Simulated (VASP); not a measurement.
VASP ran on this input.

### POSCAR
```
HfGe
1
    3.3415400000     0.0000000000     0.0000000000
    0.0000000000     3.3415400000     0.0000000000
    0.0000000000     0.0000000000     3.3415400000
Hf Ge
1 1
Direct
  0.0000000000   0.0000000000   0.0000000000
  0.5000000000   0.5000000000   0.5000000000
```

**KPOINTS**
```
Automatic mesh
0
Gamma
8 8 8
0 0 0
```

**INCAR**
```
SYSTEM = HfGe
PREC = Accurate
ENCUT = 400
EDIFF = 1E-6
NELM = 100
ALGO = Normal
LREAL = .FALSE.
LASPH = .TRUE.
ISMEAR = -1
SIGMA = 1.5
GGA = PE
LMAXMIX = 6
LWAVE = .FALSE.
LCHARG = .FALSE.
ISIF = 2
```

POTCAR, in this order: Hf_pv Ge_d (PBE.64 set). Program: vasp_std.

### Question
Does this input run properly? What does VASP do?

### Answer
There is a fault: SIGMA is far too large. The run ends without an error. Against the sound run, the energy per atom (σ→0) falls by 0.347 eV/atom; the pressure rises by 14.77 GPa.

### standard output
```
 POSCAR found type information on POSCAR HfGe
 POSCAR found :  2 types and       2 ions
 Reading from existing POTCAR
 Reading from existing POTCAR
 LDA part: xc-table for (Slater+PW92), standard interpolation
 POSCAR, INCAR and KPOINTS ok, starting setup
 WAVECAR not read
 entering main loop
       N       E                     dE             d eps       ncg     rms          rms(c)
DAV:   1     0.105837162752E+03    0.10584E+03   -0.11585E+04  1192   0.285E+03
DAV:   2    -0.108169212942E+02   -0.11665E+03   -0.11417E+03  1272   0.440E+02
DAV:   3    -0.202379145551E+02   -0.94210E+01   -0.92350E+01  1472   0.893E+01
DAV:   4    -0.204103925674E+02   -0.17248E+00   -0.17146E+00  1336   0.132E+01
DAV:   5    -0.204158401946E+02   -0.54476E-02   -0.54103E-02  1520   0.196E+00    0.394E+01
DAV:   6    -0.200646627739E+02    0.35118E+00   -0.97229E-01  1544   0.483E+00    0.247E+01
DAV:   7    -0.200361887352E+02    0.28474E-01   -0.35300E-01  1416   0.534E+00    0.205E+00
DAV:   8    -0.200244106530E+02    0.11778E-01   -0.60033E-02  1216   0.147E+00    0.244E-01
DAV:   9    -0.200243975483E+02    0.13105E-04   -0.30511E-03  1424   0.731E-01    0.222E-01
DAV:  10    -0.200243990288E+02   -0.14805E-05   -0.12453E-04  1344   0.102E-01    0.925E-02
DAV:  11    -0.200244003639E+02   -0.13351E-05   -0.17938E-05  1456   0.542E-02    0.138E-02
DAV:  12    -0.200244004777E+02   -0.11380E-06   -0.25172E-06   832   0.702E-03

 -----------------------------------------------------------------------------
|                                                                             |
|           W    W    AA    RRRRR   N    N  II  N    N   GGGG   !!!           |
|           W    W   A  A   R    R  NN   N  II  NN   N  G    G  !!!           |
|           W    W  A    A  R    R  N N  N  II  N N  N  G       !!!           |
|           W WW W  AAAAAA  RRRRR   N  N N  II  N  N N  G  GGG   !            |
|           WW  WW  A    A  R   R   N   NN  II  N   NN  G    G                |
|           W    W  A    A  R    R  N    N  II  N    N   GGGG   !!!           |
|                                                                             |
|     Your highest band is occupied at some k-points! Unless you are          |
|     performing a calculation for an insulator or semiconductor, without     |
|     unoccupied bands, you have included TOO FEW BANDS!! Please increase     |
|     the parameter NBANDS in file INCAR to ensure that the highest band      |
|     is unoccupied at all k-points. It is always recommended to include      |
|     a few unoccupied bands to accelerate the convergence of                 |
|     molecular-dynamics runs (even for insulators or semiconductors),        |
|     since the presence of unoccupied bands improves wavefunction            |
|     prediction and helps to suppress 'band-crossings'.                      |
|                                                                             |
 -----------------------------------------------------------------------------

   1 F= -.20024400E+02 E0= -.15668345E+02  d E =-.871211E+01
```

File OUTCAR:
```
------------------------ aborting loop because EDIFF is reached ----------------------------------------
  FORCE on cell =-STRESS in cart. coord.  units (eV):
  Direction    XX          YY          ZZ          XY          YZ          ZX
  --------------------------------------------------------------------------------------
  Total        3.5383261      3.5383261      3.5383261     -0.0000000      0.0000000     -0.0000000
  in kB      151.9387144    151.9387144    151.9387144     -0.0000000      0.0000000     -0.0000000
  external PRESSURE =     151.9387144 kB  Pullay stress =       0.0000000 kB
  volume of cell :       37.31
      direct lattice vectors                 reciprocal lattice vectors
     3.341540000  0.000000000  0.000000000     0.299263214  0.000000000  0.000000000
     0.000000000  3.341540000  0.000000000     0.000000000  0.299263214  0.000000000
     0.000000000  0.000000000  3.341540000     0.000000000  0.000000000  0.299263214
 POSITION                                       TOTAL-FORCE (eV/Angst)
 -----------------------------------------------------------------------------------
      0.00000      0.00000      0.00000         0.000000      0.000000      0.000000
      1.67077      1.67077      1.67077         0.000000      0.000000      0.000000
 -----------------------------------------------------------------------------------
    total drift:                                0.000000      0.000000     -0.000000
  FREE ENERGIE OF THE ION-ELECTRON SYSTEM (eV)
  ---------------------------------------------------
  free  energy   TOTEN  =       -20.0244004777 eV

  energy  without entropy=      -11.3122899360  energy(sigma->0) =      -15.66834521
```
(Selected blocks of OUTCAR.)

To mend it, set ISMEAR = 1, set SIGMA = 0.1.

The mended run (PBE GGA, plane waves, VASP's PBE PAW potentials (set 64)) converges, and its OSZICAR ends with
```
   1 F= -.14975195E+02 E0= -.14974553E+02  d E =-.192739E-02
```

The structure was generated: HfGe was put into the CsCl type (Pm-3m), which need not be its known phase. The cell was not relaxed at this level. VASP's warning about the highest band comes from the large SIGMA, which spreads electrons into all 16 bands; the mended run has the same number of bands and gives no such warning. The shifts in energy and pressure thus include the effect of too few bands for so wide a smearing.
